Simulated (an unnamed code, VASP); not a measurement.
# Cross-check of Te2Mo (2H-MoTe2 monolayer) between VASP and the unnamed code, part 2 of 2

One calculation is typed for both programs; each brings its own data sets. How far apart do they land? Of the first pair: The structure shown is the start of the unnamed-code relaxation below; VASP solves that cell, so the two are compared at the walk's first step.

VASP 6.6.1 and the unnamed code.

So far: Set-up; the unnamed code: relaxation, PBE with D3(BJ); VASP: single point, PBE with D3(BJ), start cell, pair 1.

## 3. VASP: single point, PBE with D3(BJ), start cell, pair 1 (continued)

Level of this step: PBE with D3(BJ), no spin polarisation; plane waves and PAW (Te, Mo_sv) (VASP).

Numbers of over 12 decimals in the logs are rounded to 6 here.

Parts of OUTCAR (step 3):

```text
ion  position               nearest neighbor table
   1  0.333  0.667  0.287-   3 2.79   3 2.79   3 2.79
   2  0.333  0.667  0.407-   3 2.79   3 2.79   3 2.79
   3  0.000  0.000  0.347-   1 2.79   1 2.79   1 2.79   2 2.79   2 2.79   2 2.79

  LATTYP: Found a hexagonal cell.
 ALAT       =     3.5500000000
 C/A-ratio  =     8.8304802817

 Subroutine GETGRP returns: Found 12 space group operations
 (whereof  6 operations were pure point group operations)

The static configuration has the point symmetry C_3v.
 The point group associated with its full space group is D_3h.

 Found     19 irreducible k-points:

   k-points           NKPTS =     19   k-points in BZ     NKDIM =     19   number of bands    NBANDS=     19

   dimension x,y,z NGX =    24 NGY =   24 NGZ =  210
   dimension x,y,z NGXF=    48 NGYF=   48 NGZF=  420

   ENCUT  =  400.0 eV  29.40 Ry    5.42 a.u.   5.79  5.79 51.12*2*pi/ulx,y,z

   NELECT =      26.0000    total number of electrons

 k-points in reciprocal lattice and weights: Automatic mesh
   0.00000000  0.00000000  0.00000000       0.007
   0.08333333  0.00000000  0.00000000       0.042
   0.16666667  0.00000000  0.00000000       0.042
   0.25000000  0.00000000  0.00000000       0.042
   0.33333333  0.00000000  0.00000000       0.042
   0.41666667  0.00000000  0.00000000       0.042
   0.50000000  0.00000000  0.00000000       0.021
   0.08333333  0.08333333  0.00000000       0.042
   0.16666667  0.08333333  0.00000000       0.083
[...]
0.33333333  0.25000000  0.00000000       0.083
   0.33333333  0.33333333  0.00000000       0.014

 dipolmoment           0.000000      0.000000      0.000003 electrons x Angstroem

 average (electrostatic) potential at core
       1 -96.1428       2 -96.1428       3 -83.5099

 E-fermi :  -1.4312

 k-point     1 :       0.0000    0.0000    0.0000
  band No.  band energies     occupation
    ...
      9      -3.3453      2.00000
     10      -3.3453      2.00000
     11      -2.6631      2.00000
     12      -2.6631      2.00000
     13      -2.5839      2.00000
     14       1.0055      0.00000
     15       1.0055      0.00000
     16       1.1915      0.00000
     17       1.1915      0.00000
     18       2.0637      0.00000
    ...

 k-point     2 :       0.0833    0.0000    0.0000
  band No.  band energies     occupation
    ...
      9      -3.5610      2.00000
     10      -3.2700      2.00000
     11      -2.7856      2.00000
     12      -2.6598      2.00000
     13      -2.5779      2.00000
     14       0.5982      0.00000
     15       0.6366      0.00000
     16       0.9991      0.00000
     17       1.0676      0.00000
     18       2.2369      0.00000
    ...

 k-point     3 :       0.1667    0.0000    0.0000
  band No.  band energies     occupation
    ...
      9      -4.1547      2.00000
     10      -3.0875      2.00000
     11      -3.0582      2.00000
     12      -2.8407      2.00000
     13      -2.6131      2.00000
     14      -0.2040      0.00000
     15       0.0684      0.00000
     16       0.5545      0.00000
     17       1.1979      0.00000
     18       2.5508      0.00000
    ...

 Edisp (eV)   -1.15168

  Total      -2.37638    -2.37638    -4.06187    -0.00000     0.00000     0.00000
  in kB     -11.12823   -11.12823   -19.02116    -0.00000     0.00000     0.00000
  external pressure =      -13.76 kB  Pullay stress =        0.00 kB

  energy-cutoff  :      400.00
  volume of cell :      342.14
      direct lattice vectors                 reciprocal lattice vectors
     3.550000000  0.000000000  0.000000000     0.281690141  0.162633888  0.000000000
    -1.775000000  3.074390000  0.000000000     0.000000000  0.325267777  0.000000000
     0.000000000  0.000000000 31.348205000     0.000000000  0.000000000  0.031899753

 POSITION                                       TOTAL-FORCE (eV/Angst)
 -----------------------------------------------------------------------------------
      0.00000      2.04959      9.00000         0.000000      0.000000      1.047605
      0.00000      2.04959     12.77410        -0.000000      0.000000     -1.047605
      0.00000      0.00000     10.88705         0.000000     -0.000000     -0.000000
 -----------------------------------------------------------------------------------
    total drift:                                0.000000      0.000175     -0.000401

  FREE ENERGIE OF THE ION-ELECTRON SYSTEM (eV)
  ---------------------------------------------------
  free  energy   TOTEN  =       -19.1021164940 eV

  energy  without entropy=      -19.1021137487  energy(sigma->0) =      -19.10211512

 vacuum level on the upper side and lower side of the slab         2.805         2.805

 total charge
# of ion       s       p       d       tot
------------------------------------------
    1        1.385   1.950   0.052   3.387
    2        1.385   1.950   0.052   3.387
    3        2.238   6.126   3.890  12.254
--------------------------------------------------
tot          5.007  10.026   3.994  19.027

[... 3 further parts left out ...]
```

This run has no spin polarisation, so a moment on Mo, if there is one, isn't seen.

## 4. Comparison

Known differences besides the potentials themselves: the unnamed code cuts the interaction across the vacuum, VASP repeats the sheet with a dipole correction (LDIPOL); the data sets hold 46 valence electrons in the unnamed code (on its default PAW (the set named soft_2) files) and 26 in VASP; the cutoff is 420 eV in the unnamed code and 400 eV in VASP. Total energies have different zeros and are not compared.

Forces (eV/Å; atoms numbered as in POSCAR):

| atom | unnamed code x, y, z | VASP x, y, z |
| --- | --- | --- |
| Te1 | 0.000, 0.000, 1.057 | 0.000, 0.000, 1.048 |
| Te2 | 0.000, 0.000, -1.057 | 0.000, 0.000, -1.048 |
| Mo3 | 0.000, 0.000, 0.000 | 0.000, 0.000, 0.000 |

The forces differ by 4.4 meV/Å r.m.s., which is 0.9 % of the r.m.s. force of 0.494 eV/Å (both taken over all components). Where the cell holds vacuum, a pressure given here is an average over it and none of the material.

## 5. The unnamed code: relaxation, PBE with D3(BJ)

This run makes the geometry at which the two programs are then compared.

The structure compared here is the end of the unnamed-code relaxation.

This is the run of step 2 again, met here at its other cell.

## 6. VASP: single point, PBE with D3(BJ), relaxed cell, pair 2

The same cell, functional, mesh and smearing now go to VASP, with its own data sets.

The input, INCAR:

```
SYSTEM = Te2Mo
PREC = Accurate
ENCUT = 400
EDIFF = 1E-06
NELM = 120
ISMEAR = -1
SIGMA = 0.05
LREAL = .FALSE.
ALGO = Normal
GGA = PE
IVDW = 12
NBANDS = 19
LASPH = .TRUE.
LORBIT = 11
LWAVE = .FALSE.
LCHARG = .FALSE.
ISIF = 2
LDIPOL = .TRUE.
IDIPOL = 3
DIPOL = 0.5 0.5 0.347
LVHAR = .TRUE.
GGA_COMPAT = .FALSE.
EFERMI = MIDGAP
NELMDL = -8
```

The input, POSCAR:

```
Te2Mo
1.0
    3.5041545580      0.0000000000      0.0000000000
   -1.7520772790      3.0346868660      0.0000000000
    0.0000000000      0.0000000000     31.3482052618
Te Mo
2 1
Direct
    0.3333333333      0.6666666667      0.2893353975
    0.3333333333      0.6666666667      0.4052530949
    0.0000000000      0.0000000000      0.3472942462
```

The input, KPOINTS:

```
Automatic mesh
0
Gamma
12 12 1
0 0 0
```

The projector-augmented-wave data sets are Te and Mo_sv (PBE family, release 64).

Run with:

```console
$ mpirun -np 1 vasp_std
```

The log of the run:

```text
[... set-up lines as in an earlier step ...]
 entering main loop
       N       E                     dE             d eps       ncg     rms          rms(c)
DAV:   1     0.113885535204E+03    0.11389E+03   -0.11089E+04  1026   0.809E+02
DAV:   2    -0.854432098664E+01   -0.12243E+03   -0.11990E+03  1006   0.172E+02
DAV:   3    -0.184751376786E+02   -0.99308E+01   -0.98687E+01  1059   0.430E+01
DAV:   4    -0.186702079693E+02   -0.19507E+00   -0.19431E+00  1033   0.615E+00
[...]
DAV:  23    -0.180067764206E+02   -0.40969E-05   -0.57724E-08   616   0.846E-04    0.317E-04
DAV:  24    -0.180067794277E+02   -0.30072E-05   -0.53991E-08   594   0.596E-04    0.265E-04
DAV:  25    -0.180067801593E+02   -0.73157E-06   -0.55513E-09   494   0.283E-04
   1 F= -.19208557E+02 E0= -.19208557E+02  d E =-.636408E-06
```

Hardware: 1 MPI rank of Intel Xeon 6975P-C (Granite Rapids), shared host.

OUTCAR, selected parts (step 6):

```text
 Edisp (eV)   -1.20178

  Total      -0.09980    -0.09980    -0.06137     0.00000    -0.00000     0.00000
  in kB      -0.47965    -0.47965    -0.29496     0.00000    -0.00000     0.00000
  external pressure =       -0.42 kB  Pullay stress =        0.00 kB

 POSITION                                       TOTAL-FORCE (eV/Angst)
 -----------------------------------------------------------------------------------
     -0.00000      2.02312      9.07015         0.000000      0.000000     -0.013538
     -0.00000      2.02312     12.70396         0.000000      0.000000      0.013538
      0.00000      0.00000     10.88705        -0.000000     -0.000000     -0.000000
 -----------------------------------------------------------------------------------
    total drift:                                0.000000     -0.000000      0.000221

  FREE ENERGIE OF THE ION-ELECTRON SYSTEM (eV)
  ---------------------------------------------------
  free  energy   TOTEN  =       -19.2085570959 eV

  energy  without entropy=      -19.2085564595  energy(sigma->0) =      -19.20855678

[... 1 part as in an earlier step ...]

[... 2 further parts left out ...]
[key lines of the parts left out:]
E-fermi :  -1.3726
```

## 7. Differences

What differs besides the data sets and the points named for the pairs above, as far as they apply: the data sets hold 46 valence electrons in the unnamed code (on its default PAW (the set named soft_2) files) and 26 in VASP. Total energies have different zeros and are not compared.

Compared:

| quantity | unnamed code | VASP | difference |
| --- | --- | --- | --- |
| gap on the k mesh (eV) | 1.189 | 1.188 | +0.001 |

The largest component of a force difference here is 14 meV/Å. A gap on the mesh is an upper bound, since the band edges may lie between its points. Where the cell holds vacuum, a pressure given here is an average over it and none of the material.

## 8. Results

```json
{
 "r.m.s. force difference (single point, PBE with D3(BJ), start cell, pair 1)": "0.89 % of the r.m.s. force",
 "difference in gap on the k mesh (single point, PBE with D3(BJ), relaxed cell, pair 2)": "6.9e-4 eV",
 "r.m.s. force difference (single point, PBE with D3(BJ), relaxed cell, pair 2)": "6.6 meV/Å"
}
```

**Reading.** The r.m.s. force difference is 6.6 meV/Å (single point, PBE with D3(BJ), relaxed cell, pair 2), within the 12 meV/Å picked in this series as the mark of a large difference. The data sets hold unlike numbers of valence electrons (46 in the unnamed code and 26 in VASP), so part of the differences may come from the potentials. Such differences can come from data sets, numerical settings and the points named under the comparisons, not from the functional's error against experiment.

[Lines on the potential files, build, host, timing and source positions are cut from VASP's logs without a mark.]

[Logs are printed without paths, hosts, clocks, repeated set-up lines and the standing remarks that a program may print on its own settings, such as how far it seeks lower states.]

[Hosts, paths, dates, database ids (printed as entryN), source tags and the programs' standing remarks are cut or masked in the printed files.]

[VASP runs that did not converge can be left out without a line of their own.]
